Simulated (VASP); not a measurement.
Output of a VASP run:

### OSZICAR
```
       N       E                     dE             d eps       ncg     rms          rms(c)
DAV:   1     0.713094012034E+03    0.71309E+03   -0.40205E+04   962   0.166E+03
DAV:   2    -0.309319451252E+02   -0.74403E+03   -0.72919E+03   970   0.485E+02
DAV:   3    -0.659795635362E+02   -0.35048E+02   -0.34330E+02  1179   0.931E+01
DAV:   4    -0.667149306294E+02   -0.73537E+00   -0.73225E+00  1124   0.122E+01
DAV:   5    -0.667277315889E+02   -0.12801E-01   -0.12795E-01  1227   0.172E+00    0.329E+01
DAV:   6    -0.641730498614E+02    0.25547E+01   -0.21538E+01  1075   0.264E+01    0.755E+00
DAV:   7    -0.637549181236E+02    0.41813E+00   -0.29484E+00  1072   0.949E+00    0.749E+00
DAV:   8    -0.636499249555E+02    0.10499E+00   -0.39452E-01  1049   0.353E+00    0.765E-01
DAV:   9    -0.636484653082E+02    0.14596E-02   -0.16824E-02  1182   0.646E-01    0.473E-01
DAV:  10    -0.636479667544E+02    0.49855E-03   -0.26325E-03  1089   0.328E-01    0.120E-01
DAV:  11    -0.636479423931E+02    0.24361E-04   -0.26245E-04  1097   0.917E-02    0.536E-02
DAV:  12    -0.636479429806E+02   -0.58752E-06   -0.15598E-05  1116   0.228E-02    0.116E-02
DAV:  13    -0.636479396898E+02    0.32908E-05   -0.23368E-06   692   0.923E-03    0.423E-03
DAV:  14    -0.636479393431E+02    0.34669E-06   -0.28800E-07   557   0.301E-03
   1 F= -.60407215E+02 E0= -.60407212E+02  d E =-.604072E+02
```

**OUTCAR**
```
------------------------ aborting loop because EDIFF is reached ----------------------------------------
  FORCE on cell =-STRESS in cart. coord.  units (eV):
  Direction    XX          YY          ZZ          XY          YZ          ZX
  --------------------------------------------------------------------------------------
  Total        3.1928959      3.1928959      3.1928959      0.0000000      0.0000000      0.0000000
  in kB       49.2620702     49.2620702     49.2620702      0.0000000      0.0000000      0.0000000
  external PRESSURE =      -0.7379298 kB  Pullay stress =      50.0000000 kB
  volume of cell :      103.84
      direct lattice vectors                 reciprocal lattice vectors
     4.700321442  0.000000000  0.000000000     0.212751407  0.000000000  0.000000000
     0.000000000  4.700321442  0.000000000     0.000000000  0.212751407  0.000000000
     0.000000000  0.000000000  4.700321442     0.000000000  0.000000000  0.212751407
 POSITION                                       TOTAL-FORCE (eV/Angst)
 -----------------------------------------------------------------------------------
      0.75871      1.59145      3.10887         0.008105     -0.008105      0.008105
      3.10887      0.75871      1.59145         0.008105      0.008105     -0.008105
      3.94161      3.94161      3.94161        -0.008105     -0.008105     -0.008105
      1.59145      3.10887      0.75871        -0.008105      0.008105      0.008105
      4.08309      2.96739      1.73293        -0.002860      0.002860     -0.002860
      1.73293      4.08309      2.96739        -0.002860     -0.002860      0.002860
      0.61723      0.61723      0.61723         0.002860      0.002860      0.002860
      2.96739      1.73293      4.08309         0.002860     -0.002860     -0.002860
 -----------------------------------------------------------------------------------
    total drift:                               -0.000000     -0.000000     -0.000000
  FREE ENERGIE OF THE ION-ELECTRON SYSTEM (eV)
  ---------------------------------------------------
  free  energy   TOTEN  =       -63.6479393431 eV

  energy  without entropy=      -63.6479342232  energy(sigma->0) =      -63.64793678
  enthalpy is  TOTEN    =       -60.4072149407 eV   P V=        3.2407244024

 reached required accuracy - stopping structural energy minimisation
```
(Selected blocks of OUTCAR.)

File POSCAR:
```
RuSi
1
    4.7003214418     0.0000000000     0.0000000000
   -0.0000000000     4.7003214418     0.0000000000
    0.0000000000    -0.0000000000     4.7003214418
Si Ru
4 4
Direct
  0.1614167309   0.3385832691   0.6614167309
  0.6614167309   0.1614167309   0.3385832691
  0.8385832691   0.8385832691   0.8385832691
  0.3385832691   0.6614167309   0.1614167309
  0.8686834129   0.6313165871   0.3686834129
  0.3686834129   0.8686834129   0.6313165871
  0.1313165871   0.1313165871   0.1313165871
  0.6313165871   0.3686834129   0.8686834129
```

### Question
Reconstruct the remaining input files.

### Answer
This is not unique; one that fits is the input of the run itself, PBE GGA, plane waves, VASP's PBE PAW potentials (set 64).

INCAR:
```
! general
SYSTEM   =  RuSi
PREC     =  Accurate
ENCUT    =  500
LREAL    =  .FALSE.   ! projection in real space or not
LASPH    =  .TRUE.

! electronic loop
EDIFF    =  1E-6
NELM     =  100   ! most electronic steps
ALGO     =  Normal   ! blocked Davidson
LMAXMIX  =  4

! smearing
ISMEAR   =  0   ! Gaussian
SIGMA    =  0.05

! functional
GGA      =  PE

! ions
IBRION   =  2   ! conjugate gradients
NSW      =  40   ! most ionic steps
ISIF     =  3   ! ions, shape and volume
EDIFFG   =  -0.02   ! ionic stop
PSTRESS  =  50   ! kbar

! output
LWAVE    =  .FALSE.
LCHARG   =  .FALSE.
```

**KPOINTS**
```
Automatic
0
Gamma
5 5 5
0 0 0
```

POTCAR, in this order: Si Ru_pv (PBE.64 set). Program: vasp_std.

The compound is RuSi in the B20 structure. It was relaxed first under an external pressure of 5 GPa.
